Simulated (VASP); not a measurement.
# GaS monolayer under biaxial strain, part 7 of 7

Aim: strain GaS monolayer in both directions of its plane and follow energy, thickness and gap.

VASP 6.6.1, plane waves and PAW; the level of theory is named at each step.

So far. Step 19 (Strained, atoms relaxed, biaxial strain 0.03): The run ended after 7 ionic steps, 0.022 eV below its first step, once the forces on the free atoms met EDIFFG = -0.015.

### 21. Strained, atoms relaxed, biaxial strain 0.04

This step: PBE with D3(BJ); plane waves and PAW (Ga, S) (VASP 6.6.1).

INCAR

```
SYSTEM = GaS
PREC = Normal
ENCUT = 350
EDIFF = 1E-06
NELM = 120
ISMEAR = 0
SIGMA = 0.03
LREAL = .FALSE.
ALGO = Fast
GGA = PE
IVDW = 12
NBANDS = 15
LORBIT = 11
LWAVE = .FALSE.
LCHARG = .FALSE.
KPAR = 4
IBRION = 2
NSW = 30
ISIF = 2
EDIFFG = -0.015
POTIM = 0.4
MAXMIX = 40
IDIPOL = 3
LDIPOL = .TRUE.
DIPOL = 0.5 0.5 0.5
```

POSCAR

```
GaS
1.0
    3.7472892853      0.0000000000      0.0000000000
   -1.8736446426      3.2452477164      0.0000000000
    0.0000000000      0.0000000000     22.0000000000
Ga S
2 2
Direct
    0.3333333333      0.6666666667      0.4442858712
    0.3333333333      0.6666666667      0.5557141288
    0.6666666667      0.3333333333      0.3942470002
    0.6666666667      0.3333333333      0.6057529998
```

KPOINTS

```
Automatic mesh
0
Gamma
12 12 1
0 0 0
```

PAW data sets: Ga and S (PBE family, release 64).

On the command line:

```console
$ mpirun -np 4 vasp_std
```

The log of the run:

```text
[... set-up lines as in an earlier step ...]
 entering main loop
       N       E                     dE             d eps       ncg     rms          rms(c)
DAV:   1     0.102361620352E+03    0.10236E+03   -0.46549E+03   570   0.619E+02
DAV:   2    -0.269412054335E+01   -0.10506E+03   -0.98218E+02   808   0.135E+02
DAV:   3    -0.167159286113E+02   -0.14022E+02   -0.13877E+02   745   0.576E+01
DAV:   4    -0.171237568528E+02   -0.40783E+00   -0.40678E+00   804   0.120E+01
[...]
RMM:  19    -0.165930558551E+02   -0.21573E-05   -0.20245E-07   331   0.185E-03    0.691E-04
RMM:  20    -0.165930580952E+02   -0.22401E-05   -0.30889E-08   231   0.122E-03    0.232E-04
RMM:  21    -0.165930590320E+02   -0.93676E-06   -0.26252E-08   231   0.122E-03
   1 F= -.17358916E+02 E0= -.17358916E+02  d E =-.173589E+02
[... from here on, the cycles between the ionic steps are left out ...]
   2 F= -.17386668E+02 E0= -.17386668E+02  d E =-.277519E-01
   3 F= -.17387533E+02 E0= -.17387533E+02  d E =-.286165E-01
   4 F= -.17390569E+02 E0= -.17390569E+02  d E =-.303653E-02
   5 F= -.17395853E+02 E0= -.17395853E+02  d E =-.831981E-02
   6 F= -.17393143E+02 E0= -.17393143E+02  d E =-.561041E-02
   7 F= -.17396977E+02 E0= -.17396977E+02  d E =-.944360E-02
[...]
reached required accuracy - stopping structural energy minimisation
```

It took 46 s on 4 MPI ranks of Intel Xeon Platinum 8488C (Sapphire Rapids), shared host; peak memory 0.89 GiB; 3 min of CPU time.

From OUTCAR (step 21):

```text
 Edisp (eV)   -0.78043

 Edisp (eV)   -0.77506

  Total      -2.69432    -2.69432    -0.01745    -0.00000     0.00000    -0.00000
  in kB     -16.13512   -16.13512    -0.10450    -0.00000     0.00000    -0.00000
  external pressure =      -10.79 kB  Pullay stress =        0.00 kB

 POSITION                                       TOTAL-FORCE (eV/Angst)
 -----------------------------------------------------------------------------------
     -0.00000      2.16350      9.76988         0.000000      0.000000      0.005851
     -0.00000      2.16350     12.23012         0.000000      0.000000     -0.005851
      1.87364      1.08175      8.73987        -0.000000     -0.000000     -0.002926
      1.87364      1.08175     13.26013         0.000000      0.000000      0.002926
 -----------------------------------------------------------------------------------
    total drift:                                0.000004     -0.000002      0.000000

  FREE ENERGIE OF THE ION-ELECTRON SYSTEM (eV)
  ---------------------------------------------------
  free  energy   TOTEN  =       -17.3969765046 eV

  energy  without entropy=      -17.3969765046  energy(sigma->0) =      -17.39697650

[... 2 parts as in an earlier step ...]

[... 2 further parts left out ...]
[key lines of the parts left out:]
E-fermi :  -3.2014
```

The run ended after 7 ionic steps, 0.038 eV below its first step, once the forces on the free atoms met EDIFFG = -0.015.

### 22. Strained, levels with spin-orbit coupling, biaxial strain 0.04

This step: PBE with D3(BJ), spin-orbit coupling; plane waves and PAW (Ga, S) (VASP 6.6.1).

INCAR

```
SYSTEM = GaS
PREC = Normal
ENCUT = 350
EDIFF = 1E-06
NELM = 120
ISMEAR = 0
SIGMA = 0.03
LREAL = .FALSE.
ALGO = Fast
GGA = PE
IVDW = 12
LNONCOLLINEAR = .TRUE.
MAGMOM = 0 0 0 0 0 0 0 0 0 0 0 0
NBANDS = 30
GGA_COMPAT = .FALSE.
LASPH = .TRUE.
LSORBIT = .TRUE.
LWAVE = .FALSE.
LCHARG = .FALSE.
KPAR = 4
IDIPOL = 3
LDIPOL = .TRUE.
DIPOL = 0.5 0.5 0.5
LVHAR = .TRUE.
LVACPOTAV = .TRUE.
```

POSCAR

```
GaS
1.0
    3.7472892853      0.0000000000      0.0000000000
   -1.8736446426      3.2452477164      0.0000000000
    0.0000000000      0.0000000000     22.0000000000
Ga S
2 2
Direct
    0.3333333333      0.6666666667      0.4440853804
    0.3333333333      0.6666666667      0.5559146196
    0.6666666667      0.3333333333      0.3972666852
    0.6666666667      0.3333333333      0.6027333148
```

KPOINTS is that of step 21.

KPOINTS_OPT

```
Line mode
14
Line-mode
Reciprocal
  0.00000000   0.00000000   0.00000000 GAMMA
  0.50000000   0.00000000   0.00000000 M

  0.50000000   0.00000000   0.00000000 M
  0.33333333   0.33333333   0.00000000 K

  0.33333333   0.33333333   0.00000000 K
  0.00000000   0.00000000   0.00000000 GAMMA
```

On the command line:

```console
$ mpirun -np 4 vasp_ncl
```

The log of the run:

```text
[... set-up lines as in an earlier step ...]
 entering main loop
       N       E                     dE             d eps       ncg     rms          rms(c)
DAV:   1     0.109990691131E+03    0.10999E+03   -0.45640E+03  1860   0.624E+02
DAV:   2     0.688278266099E+00   -0.10930E+03   -0.10465E+03  2678   0.146E+02
DAV:   3    -0.165414456379E+02   -0.17230E+02   -0.17018E+02  2406   0.624E+01
DAV:   4    -0.171643649401E+02   -0.62292E+00   -0.62073E+00  2408   0.147E+01
[...]
RMM:  19    -0.166362341866E+02   -0.17104E-05   -0.17788E-07  1546   0.225E-03    0.134E-03
RMM:  20    -0.166362368851E+02   -0.26985E-05   -0.14745E-07  1617   0.161E-03    0.978E-04
RMM:  21    -0.166362374450E+02   -0.55986E-06   -0.67139E-08  1246   0.103E-03
 [... a notice as in an earlier step ...]

   1 F= -.17411300E+02 E0= -.17411300E+02  d E =-.281588E-20  mag=    -0.0000    -0.0000     0.0000
 Start KPOINTS_OPT (optional k-point list driver)
k-point batch [1-31\42]
       N       E                     dE             ncg
DAV:   1    -0.968127511432E+03   -0.12257E+05     1892
DAV:   2    -0.428253048787E+04   -0.33144E+04     2736
DAV:   3    -0.475460637806E+04   -0.47208E+03     2386
DAV:   4    -0.477102987231E+04   -0.16423E+02     2420
[...]
DAV:   8    -0.477150701387E+04   -0.30063E-04     2324
DAV:   9    -0.477150701504E+04   -0.11737E-05     1778
DAV:  10    -0.477150701518E+04   -0.14346E-06     1578
k-point batch [32-42\42]
       N       E                     dE             ncg
DAV:   1     0.939504739674E+04   -0.22748E+04      668
DAV:   2     0.829147712471E+04   -0.11036E+04      964
DAV:   3     0.810430523424E+04   -0.18717E+03      874
DAV:   4     0.809770590911E+04   -0.65993E+01      904
DAV:   5     0.809749905188E+04   -0.20686E+00      916
DAV:   6     0.809749050285E+04   -0.85490E-02      946
DAV:   7     0.809749017593E+04   -0.32693E-03      908
DAV:   8     0.809749015900E+04   -0.16930E-04      898
DAV:   9     0.809749015831E+04   -0.68670E-06      724
```

Elapsed: 2.3 min, on 4 MPI ranks; peak memory 2.3 GiB; 9.2 min of CPU time.

From OUTCAR (step 22):

```text
 Edisp (eV)   -0.77506

  Total      -2.70814    -2.70814    -0.06042    -0.00000     0.00000    -0.00000
  in kB     -16.21790   -16.21790    -0.36182    -0.00000     0.00000    -0.00000
  external pressure =      -10.93 kB  Pullay stress =        0.00 kB

 POSITION                                       TOTAL-FORCE (eV/Angst)
 -----------------------------------------------------------------------------------
     -0.00000      2.16350      9.76988         0.000000      0.000000      0.020277
     -0.00000      2.16350     12.23012         0.000000      0.000000     -0.020277
      1.87364      1.08175      8.73987         0.000000      0.000000     -0.001432
      1.87364      1.08175     13.26013         0.000000     -0.000000      0.001432
 -----------------------------------------------------------------------------------
    total drift:                                0.000004     -0.000002     -0.000000

  FREE ENERGIE OF THE ION-ELECTRON SYSTEM (eV)
  ---------------------------------------------------
  free  energy   TOTEN  =       -17.4112995718 eV

  energy  without entropy=      -17.4112995718  energy(sigma->0) =      -17.41129957

[... 2 parts as in an earlier step ...]

[... 1 further part left out ...]
[key lines of the parts left out:]
E-fermi :  -3.1961
```

### 23. All strains together

This step: monolayer under biaxial strain, PBE + D3(BJ); plane waves and PAW (VASP 6.6.1).

Derived from the runs above.

Numbers from this step:

- lattice a: 3.603 Å

Gaps on mesh and path; the strain energy is without spin-orbit coupling. Strain series, by row:

| biaxial strain (%) | strain energy (J/m²) | thickness (Å) | gap with spin-orbit coupling (eV) | least direct gap (eV) | highest filled level below the vacuum (eV) |
| --- | --- | --- | --- | --- | --- |
| -4 | 0.1835 | 4.798 | 2.704 | 3.396 | 6.515 |
| -3 | 0.1002 | 4.764 | 2.722 | 3.352 | 6.469 |
| -2 | 0.04297 | 4.73 | 2.715 | 3.211 | 6.408 |
| -1 | 0.01011 | 4.69 | 2.63 | 2.961 | 6.342 |
| 0 | -6.70e-7 | 4.653 | 2.546 | 2.712 | 6.282 |
| 1 | 0.01093 | 4.63 | 2.366 | 2.472 | 6.232 |
| 2 | 0.04158 | 4.59 | 2.129 | 2.239 | 6.175 |
| 3 | 0.09061 | 4.556 | 1.903 | 2.021 | 6.129 |
| 4 | 0.1567 | 4.52 | 1.683 | 1.815 | 6.088 |

### 24. Outcome

| Property | Result |
| --- | --- |
| lattice a | 3.60 Å |

What this shows: The gap with spin-orbit coupling runs from 2.70 eV at -4 % to 1.68 eV at +4 %; the largest value among the strains run is 2.72 eV, at -3 %, and the band edges may change valleys between rows. Under tension its steps for each per cent are -180, -237, -226 and -220 meV. A cubic fit of the strain energy gives a curvature of 106 N/m in E = k ε², which is C11 + C12 for this hexagonal sheet. The sheet's thickness goes from 4.80 to 4.52 Å. Gaps are read on mesh and path and are too small at this level. The small cell can't ripple under compression.

[Lines on the potential files, build, host, timing and source positions are cut from VASP's logs without a mark.]

[Logs are printed without paths, hosts, clocks, repeated set-up lines and the standing remarks that a program may print on its own settings, such as how far it seeks lower states.]

[Hosts, paths, dates, database ids (printed as entryN), source tags and the programs' standing remarks are cut or masked in the printed files.]

[Runs that stopped without an error message from VASP are left out.]

[In band tables of VASP the shares of atoms and orbitals are scaled to a sum of 1 inside the atoms' spheres.]
